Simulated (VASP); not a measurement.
Computed with PBEsol GGA, VASP's PBE PAW potentials (set 64) (plane waves; VASP 6.6.1). For the first row: Settings: 400 eV cut-off, 8×8×8 Γ-centred mesh, tetrahedra with Blöchl corrections, potentials Nb_sv Si.

| system | energy (eV/atom) |
|---|---|
| Nb3Si (space group I-4) | -10.0843 |
| Nb (bcc) | -10.9490 |
| Si (diamond) | -5.7459 |

The references are the elements' solids at the same level; no temperature or zero-point terms are added.

Problem. What is the formation energy per atom of Nb3Si?

Solution. The references average (12×(-10.9490) + 4×(-5.7459))/16 = -9.6482 eV, so the formation energy is -10.0843 − (-9.6482) = -0.436 eV/atom.
